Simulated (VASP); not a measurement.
# LaSb (P6_3/mmc) in VASP: single point with r2SCAN

Aim: the single point of LaSb with r2SCAN.

Everything below comes from runs of VASP 6.6.1. Logs are shortened: lines on timing, memory, paths and dates and some standing lists are left out, and cuts for length are marked.

### Step 1. The cell of the first run

It takes space group P6_3/mmc (No. 194, hexagonal). The conventional cell has a = 4.581 Å, b = 4.581 Å, c = 8.031 Å, α = 90.00°, β = 90.00°, γ = 120.00°. La (site symmetry -3m) has 6 Sb at 3.32 Å and 2 La at 4.02 Å within 4.4 Å. Sb (site symmetry -6m2) has 6 La at 3.32 Å within 4.4 Å.

### Step 2. Single point, r2SCAN

Contents of POSCAR:

```
LaSb
1.0
    4.5811943518      0.0000000000      0.0000000000
   -2.2905971759      3.9674306883      0.0000000000
    0.0000000000      0.0000000000      8.0312327661
La Sb
2 2
Direct
    0.0000000000      0.0000000000      0.0000000000
    0.0000000000      0.0000000000      0.5000000000
    0.3333333333      0.6666666667      0.2500000000
    0.6666666667      0.3333333333      0.7500000000
```

Contents of INCAR.step1:

```
SYSTEM = LaSb
ALGO = Normal
EDIFF = 1E-4
ENCUT = 520
GGA = PE
ISMEAR = -1
LASPH = .True.
LCHARG = .False.
LREAL = .False.
LWAVE = .True.
NBANDS = 24
NELM = 100
PREC = Accurate
SIGMA = 0.02
```

Contents of INCAR.step2:

```
SYSTEM = LaSb
ALGO = Normal
EDIFF = 1E-6
ENCUT = 520
ISIF = 2
ISMEAR = -1
ISTART = 1
LASPH = .True.
LCHARG = .False.
LMIXTAU = .True.
LREAL = .False.
LWAVE = .False.
METAGGA = R2SCAN
NBANDS = 24
NELM = 100
PREC = Accurate
SIGMA = 0.02
```

Contents of KPOINTS:

```
k-points
0
Gamma
  6 6 2
  0 0 0
```

Potentials or basis: VASP PAW PBE potentials, release 64 (La, Sb).

Launch:

```
cat potpaw_PBE.64/La/POTCAR potpaw_PBE.64/Sb/POTCAR > POTCAR
cp INCAR.step1 INCAR
mpirun -np 1 vasp_std > vasp.out
cp INCAR.step2 INCAR
mpirun -np 1 vasp_std > vasp.out
```

OUTCAR:

```text
SYSTEM = LaSb
   EDIFF = 1E-6
   ENCUT = 520
   ISIF = 2
   ISMEAR = -1
   ISTART = 1
   LASPH = .True.
   LREAL = .False.
   METAGGA = R2SCAN
   NELM = 100
   PREC = Accurate

 ion  position               nearest neighbor table
   1  0.000  0.000  0.000-   3 3.32   4 3.32   3 3.32   4 3.32   4 3.32   3 3.32
   2  0.000  0.000  0.500-   3 3.32   4 3.32   3 3.32   4 3.32   4 3.32   3 3.32
   3  0.333  0.667  0.250-   1 3.32   2 3.32   1 3.32   2 3.32   1 3.32   2 3.32
   4  0.667  0.333  0.750-   1 3.32   2 3.32   1 3.32   2 3.32   1 3.32   2 3.32

  LATTYP: Found a hexagonal cell.
 ALAT       =     4.5811943518
 C/A-ratio  =     1.7530871099

  Lattice vectors:

 A1 = (   4.5811943518,   0.0000000000,   0.0000000000)
 A2 = (  -2.2905971759,   3.9674306883,   0.0000000000)
 A3 = (   0.0000000000,   0.0000000000,   8.0312327661)

Analysis of symmetry for initial positions (statically):
=====================================================================
 Subroutine PRICEL returns:
 Original cell was already a primitive cell.

 Routine SETGRP: Setting up the symmetry group for a
 hexagonal supercell.

 Subroutine GETGRP returns: Found 24 space group operations
 (whereof 12 operations were pure point group operations)
 out of a pool of 24 trial point group operations.

The static configuration has the point symmetry D_3d.
 The point group associated with its full space group is D_6h.

Analysis of symmetry for dynamics (positions and initial velocities):
=====================================================================
 Subroutine PRICEL returns:
 Original cell was already a primitive cell.

 Routine SETGRP: Setting up the symmetry group for a
 hexagonal supercell.

 Subroutine GETGRP returns: Found 24 space group operations
 (whereof 12 operations were pure point group operations)
 out of a pool of 24 trial point group operations.

The dynamic configuration has the point symmetry D_3d.
 The point group associated with its full space group is D_6h.

 Subroutine INISYM returns: Found 24 space group operations
 (whereof 12 operations are pure point group operations),
 and found     1 'primitive' translations

----------------------------------------------------------------------------------------

                                     Primitive cell

  volume of cell :     145.9722

  direct lattice vectors                    reciprocal lattice vectors
     4.581194352  0.000000000  0.000000000     0.218283688  0.126026146  0.000000000
    -2.290597176  3.967430688  0.000000000     0.000000000  0.252052292  0.000000000
     0.000000000  0.000000000  8.031232766     0.000000000  0.000000000  0.124513886

  length of vectors
     4.581194352  4.581194352  8.031232766     0.252052292  0.252052292  0.124513886

  position of ions in fractional coordinates (direct lattice)
     0.000000000  0.000000000  0.000000000
     0.000000000  0.000000000  0.500000000
     0.333333333  0.666666667  0.250000000
     0.666666667  0.333333333  0.750000000

  ion indices of the primitive-cell ions
   primitive index   ion index
                 1           1
                 2           2
                 3           3
                 4           4

----------------------------------------------------------------------------------------

 KPOINTS: k-points

Automatic generation of k-mesh.
 Grid dimensions read from file:
 generate k-points for:    6    6    2

 Generating k-lattice:

  Cartesian coordinates                     Fractional coordinates (reciprocal lattice)
     0.036380615  0.021004358  0.000000000     0.166666667  0.000000000  0.000000000
     0.000000000  0.042008715  0.000000000     0.000000000  0.166666667  0.000000000
     0.000000000  0.000000000  0.062256943     0.000000000  0.000000000  0.500000000

  Length of vectors
     0.042008715  0.042008715  0.062256943

  Shift w.r.t. Gamma in fractional coordinates (k-lattice)
     0.000000000  0.000000000  0.000000000

 Subroutine IBZKPT returns following result:
 ===========================================

 Found     14 irreducible k-points:

 Following reciprocal coordinates:
            Coordinates               Weight
  0.000000  0.000000  0.000000      1.000000
  0.166667  0.000000  0.000000      6.000000
  0.333333  0.000000  0.000000      6.000000
  0.500000 -0.000000  0.000000      3.000000
  0.166667  0.166667  0.000000      6.000000
  0.333333  0.166667  0.000000     12.000000
  0.333333  0.333333  0.000000      2.000000
  0.000000  0.000000  0.500000      1.000000
  0.166667  0.000000  0.500000      6.000000
  0.333333  0.000000  0.500000      6.000000
  0.500000 -0.000000  0.500000      3.000000
  0.166667  0.166667  0.500000      6.000000
  0.333333  0.166667  0.500000     12.000000
  0.333333  0.333333  0.500000      2.000000
   k-points           NKPTS =     14   k-points in BZ     NKDIM =     14   number of bands    NBANDS=     24
   number of dos      NEDOS =    301   number of ions     NIONS =      4
   total plane-waves  NPLWV =  77760
   dimension x,y,z NGX =    36 NGY =   36 NGZ =   60
   dimension x,y,z NGXF=    72 NGYF=   72 NGZF=  120
   ions per type =               2   2
   NGX,Y,Z   is equivalent  to a cutoff of  13.06, 13.06, 12.42 a.u.
   NGXF,Y,Z  is equivalent  to a cutoff of  26.13, 26.13, 24.84 a.u.
 SYSTEM =  LaSb
   PREC   = accura    normal or accurate (medium, high low for compatibility)
   ISTART =      1    job   : 0-new  1-cont  2-samecut
   ICHARG =      0    charge: 1-file 2-atom 10-const
   ISPIN  =      1    spin polarized calculation?
   LNONCOLLINEAR =      F non collinear calculations
   LSORBIT =      F    spin-orbit coupling
   LASPH  =      T    aspherical Exc in radial PAW
   ENCUT  =  520.0 eV  38.22 Ry    6.18 a.u.   8.52  8.52 14.93*2*pi/ulx,y,z
   NELM   =    100;   NELMIN=  2; NELMDL=  0     # of ELM steps
   EDIFF  = 0.1E-05   stopping-criterion for ELM
   LREAL  =      F    real-space projection
   EDIFFG = 0.1E-04   stopping-criterion for IOM
   NSW    =      0    number of steps for IOM
   IBRION =     -1    ionic relax: 0-MD 1-quasi-New 2-CG
   NFREE  =      0    steps in history (QN), initial steepest desc. (CG)
   ISIF   =      2    stress and relaxation
   ISYM   =      2    0-nonsym 1-usesym 2-fastsym
   POTIM  = 0.5000    time-step for ionic-motion
   TEBEG  =    0.0;   TEEND  =   0.0 temperature during run
   PSTRESS=    0.0 pullay stress
   NELECT =      32.0000    total number of electrons
   NUPDOWN=      -1.0000    fix difference up-down
   EMIN   =  10.00;   EMAX   =-10.00  energy-range for DOS
   EFERMI =   0.00;   METHOD = LEGACY
   ISMEAR =    -1;   SIGMA  =   0.02  broadening in eV -4-tet -1-fermi 0-gaus
   EFERMI_NEDOS =   21; number of points for ismear=-14 and -15
   IALGO  =     38    algorithm
   IMIX   =      4    mixing-type and parameters
     AMIX     =   0.40;   BMIX     =  1.00
     AMIX_MAG =   1.60;   BMIX_MAG =  1.00
  volume/ion in A,a.u.               =      36.49       246.27
  Fermi-wavevector in a.u.,A,eV,Ry     =   0.987116  1.865378 13.257482  0.974397
  Thomas-Fermi vector in A             =   2.118546
   LORBIT       =      0    0 simple, 1 ext, 2 COOP (PROOUT), +10 PAW based schemes
   METAGGA = R2SCAN    functional components
   LHFCALC =     F    Hartree Fock is set to
   AEXX    =    0.0000 exact exchange contribution
   IVDW    =     0    specifies the selected vdW correction
   LEPSILON=     F    determine dielectric tensor
   LRPA    =     F    only Hartree local field effects (RPA)
 non-spin polarized calculation
  energy-cutoff  :      520.00
  volume of cell :      145.97
 maximum number of plane-waves:      3978
 NGX is ok and might be reduce to    36
   NGX = 17   NGY = 17   NGZ = 29

 number of electron      32.0000000 magnetization

 Free energy of the ion-electron system (eV)
  ---------------------------------------------------
  ext. energy  EPLUGINS =         0.00000000
  ---------------------------------------------------
  free energy    TOTEN  =      -116.37968995 eV

  energy without entropy =     -116.37822088  energy(sigma->0) =     -116.37895541

 E-fermi :   6.2880     XC(G=0):  -9.5436

 val. band max:        6.2575626375   @ k =   0.0000   0.0000   0.0000
 cond. band min:       6.2976785731   @ k =   0.5000  -0.0000   0.0000
 fundamental gap:      0.0401159356
 Fermi energy:         6.2880181649

 k-point     1 :       0.0000    0.0000    0.0000
  band No.  band energies     occupation
      1     -27.8661      2.00000
      2     -27.8345      2.00000
      3     -11.4281      2.00000
      4     -11.0528      2.00000
      5     -11.0528      2.00000
      6     -10.9992      2.00000
[... 16 lines left out ...]
     23       8.3444      0.00000
     24       8.3657      0.00000

 k-point     2 :       0.1667    0.0000    0.0000
  band No.  band energies     occupation
      1     -27.8628      2.00000
      2     -27.8315      2.00000
      3     -11.4044      2.00000
      4     -11.1181      2.00000
      5     -11.0660      2.00000
      6     -11.0475      2.00000
[... 16 lines left out ...]
     23       8.3471      0.00000
     24       8.3918      0.00000

 k-point     3 :       0.3333    0.0000    0.0000
  band No.  band energies     occupation
      1     -27.8564      2.00000
      2     -27.8257      2.00000
      3     -11.3576      2.00000
      4     -11.2416      2.00000
      5     -11.1419      2.00000
      6     -11.0920      2.00000
[... 16 lines left out ...]
     23       8.4018      0.00000
     24       8.4265      0.00000
[... 244 lines left out ...]
 k-point    13 :       0.3333    0.1667    0.5000
  band No.  band energies     occupation
      1     -27.8380      2.00000
      2     -27.8380      2.00000
      3     -11.2198      2.00000
      4     -11.2198      2.00000
      5     -11.1194      2.00000
      6     -11.1194      2.00000
[... 16 lines left out ...]
     23       8.4661      0.00000
     24       8.4663      0.00000

 k-point    14 :       0.3333    0.3333    0.5000
  band No.  band energies     occupation
      1     -27.8364      2.00000
      2     -27.8364      2.00000
      3     -11.1866      2.00000
      4     -11.1866      2.00000
      5     -11.1673      2.00000
      6     -11.1673      2.00000
[... 16 lines left out ...]
     23       8.4596      0.00000
     24       8.4597      0.00000

------------------------ aborting loop because EDIFF is reached ----------------------------------------

  FORCE on cell =-STRESS in cart. coord.  units (eV):
  Direction    XX          YY          ZZ          XY          YZ          ZX
  --------------------------------------------------------------------------------------
  -------------------------------------------------------------------------------------
  Total       -0.0902367     -0.0902367      0.0222836      0.0000000      0.0000000      0.0000000
  in kB       -0.9904289     -0.9904289      0.2445828      0.0000000      0.0000000      0.0000000
  external PRESSURE =      -0.5787583 kB  Pullay stress =       0.0000000 kB

 VOLUME and BASIS-vectors are now :
 -----------------------------------------------------------------------------
  energy-cutoff  :      520.00
  volume of cell :      145.97
      direct lattice vectors                 reciprocal lattice vectors
     4.581194352  0.000000000  0.000000000     0.218283688  0.126026146  0.000000000
    -2.290597176  3.967430688  0.000000000     0.000000000  0.252052292  0.000000000
     0.000000000  0.000000000  8.031232766     0.000000000  0.000000000  0.124513886

 POSITION                                       TOTAL-FORCE (eV/Angst)
 -----------------------------------------------------------------------------------
      0.00000      0.00000      0.00000        -0.000000      0.000000      0.000000
      0.00000      0.00000      4.01562        -0.000000      0.000000      0.000000
     -0.00000      2.64495      2.00781        -0.000000     -0.000000      0.000000
      2.29060      1.32248      6.02342         0.000000     -0.000000     -0.000000
 -----------------------------------------------------------------------------------
    total drift:                               -0.000000      0.000000      0.000000

  FREE ENERGIE OF THE ION-ELECTRON SYSTEM (eV)
  ---------------------------------------------------
  free  energy   TOTEN  =      -116.3796899517 eV

  energy  without entropy=     -116.3782208760  energy(sigma->0) =     -116.37895541
```

It took 2.9 min on 1 thread of Intel Xeon Platinum 8488C (Sapphire Rapids), shared host; peak memory 0.32 GiB.

Results:

```
Free energy            : -116.3797 eV
Pressure               : -0.1 GPa
Band gap on the k mesh : zero (band 16 reaches 6.37 eV, above the bottom of band 17 at 6.30 eV)
```

Levels at points of the mesh, in eV from the Fermi level:
```csv
k point,band 13,band 14,band 15,band 16,band 17,band 18,band 19,band 20
"(0.00, 0.00, 0.00)",-1.62,-0.24,-0.03,0.08,0.08,1.51,1.51,1.55
"(0.50, 0.00, 0.00)",-1.80,-1.56,-1.09,-0.44,0.01,1.68,1.96,2.06
"(0.00, 0.00, 0.50)",-1.00,-1.00,-1.00,-1.00,1.32,1.32,1.86,1.86
"(0.50, 0.00, 0.50)",-1.52,-1.52,-1.22,-1.22,0.97,0.97,2.01,2.01
```

Caveat: the k points lie up to 0.39 Å⁻¹ apart; the PAW data sets were made with another functional, which shifts forces and pressure a little; spin-orbit coupling is left out, which moves the levels of the heavy elements.
